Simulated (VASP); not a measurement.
Input:

```yaml
crystal:
  lattice:
    - [-2.63527, 2.63527, 5.27880]
    - [2.63527, -2.63527, 5.27880]
    - [2.63527, 2.63527, -5.27880]
  atoms:
    - { symbol: Cu, position: [0.99082, 0.00564, 0.99833] }
    - { symbol: Cu, position: [0.73776, 0.24222, 0.48339] }
    - { symbol: Zn, position: [0.26131, 0.75442, 0.50836] }
    - { symbol: Ge, position: [0.49135, 0.50462, 0.00212] }
    - { symbol: S, position: [0.63940, 0.61865, 0.50981] }
    - { symbol: S, position: [0.12250, 0.12989, 0.49715] }
    - { symbol: S, position: [0.36984, 0.87502, 0.99301] }
    - { symbol: S, position: [0.88701, 0.36953, 0.00784] }
```

These are revPBE GGA, VASP's PBE PAW potentials (set 64) (plane waves; VASP) values and carry that method's errors. Settings: 300 eV cut-off, 4×4×5 Γ-centred mesh, Fermi-Dirac smearing of 0.10 eV, potentials Cu Zn Ge_d S.

At this cut-off the stress carries a Pulay error, which pulls relaxed volumes low.

Question: Give the stress tensor in GPa (positive for a compressed cell).

Answer: 
```
 4.93   0.34   1.11
 0.34   4.20  -0.85
 1.11  -0.85   4.57
```
The pressure is its mean diagonal, 4.57 GPa.

The structure was generated: ZnCu2GeS4 was put into an ordered model structure, which need not be its known phase. The cell was not relaxed at this level, atoms are displaced from their ideal sites.
